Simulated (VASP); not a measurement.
Level of theory: PBE GGA + U (Dudarev), VASP's PBE PAW potentials (set 64) (plane waves; VASP).

VASP ran on this input.

**KPOINTS**
```
K-points
0
G
 7 7 7
```

### POSCAR
```
Cu3Au
3.750
  1.0000000000   0.0000000000   0.0000000000
  0.0000000000   1.0000000000   0.0000000000
  0.0000000000   0.0000000000   1.0000000000
Cu Au
3 1
Direct
  0.0000000000   0.5000000000   0.5000000000
  0.5000000000   0.0000000000   0.5000000000
  0.5000000000   0.5000000000   0.0000000000
  0.0000000000   0.0000000000   0.0000000000
```

**INCAR**
```
SYSTEM=Cu3Au
PREC=Accurate; ENCUT=400; LREAL=F
LASPH=T
EDIFF=1E-6; NELM=100; ALGO=Normal
LMAXMIX=6
ISMEAR=1; SIGMA=0.1
GGA=PE
LDAUL=2 -1
LDAUU=1.0 0
LDAUJ=0 0
LDAU=T; LDAUTYPE=2; LDAUPRINT=1
ISIF=2
LWAVE=F; LCHARG=F; LORBIT=10
```

POTCAR, in this order: Cu Au (PBE.64 set). Program: vasp_std.

Unless said otherwise, spin-orbit coupling is left out, though it shifts the bands of the heavy elements here.

### Question
Estimate the energy per atom (σ→0), pressure, band gap (on the k-mesh).

### Answer

- energy per atom (σ→0) = -3.378 eV/atom
- band gap (on the k-mesh) = none (metal, semimetal or under 0.01 eV)
- pressure = 29.4 kbar

OSZICAR:
```
...
DAV:   9    -0.135271794972E+02    0.63415E-02   -0.17831E-01  1596   0.104E+01    0.151E+00
DAV:  10    -0.135116411350E+02    0.15538E-01   -0.82870E-02  1662   0.761E+00    0.200E-01
DAV:  11    -0.135120966471E+02   -0.45551E-03   -0.73018E-03  1538   0.116E+00    0.141E-01
DAV:  12    -0.135120087961E+02    0.87851E-04   -0.27730E-04  1456   0.187E-01    0.494E-02
DAV:  13    -0.135119921484E+02    0.16648E-04   -0.98297E-05  1600   0.117E-01    0.307E-03
DAV:  14    -0.135119921853E+02   -0.36915E-07   -0.10117E-05  1072   0.390E-02    0.259E-03
DAV:  15    -0.135119921608E+02    0.24519E-07   -0.11174E-07   580   0.424E-03
   1 F= -.13511992E+02 E0= -.13510974E+02  d E =-.305471E-02
```

The compound is Cu3Au in the L1_2 structure. The cell was not relaxed at this level. The run is one of a series of settings (LDAU = .TRUE., LDAUJ = 0 0, LDAUL = 2 -1, LDAUTYPE = 2, LDAUU = 1.0 0 against the base run), some of them coarse on purpose.
